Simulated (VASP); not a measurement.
A cell of Mg₂Sn (antifluorite) near equilibrium:

```
Mg2Sn
1.0
    0.00000     3.37143     3.37143
    3.37143     0.00000     3.37143
    3.37143     3.37143     0.00000
Mg Sn
2 1
Direct
  0.25000   0.25000   0.25000
  0.75000   0.75000   0.75000
  0.00000   0.00000   0.00000
```

The numbers are results of PBEsol GGA, VASP's PBE PAW potentials (set 64) (plane waves; VASP), not measurements.

| run | ΔE (meV/atom) | σxx | σyy | σzz | largest shear component, with its sign (GPa) |
|---|---|---|---|---|---|
| as it is | 0.0 | -0.06 | -0.06 | -0.06 | 0.00 |
| after one change | 3.2 | -1.29 | -1.29 | -1.29 | 0.00 |
Stress is in GPa, positive when the cell is compressed.

Q: Name the change that produced these shifts.
A) uniaxial strain of -1.5 % along z
B) biaxial strain of -3.0 % in the yz plane
C) biaxial strain of +2.0 % in the yz plane
D) isotropic strain of +1.0 %

A: D, isotropic strain of +1.0 %

The compound is Mg2Sn in the antifluorite structure.
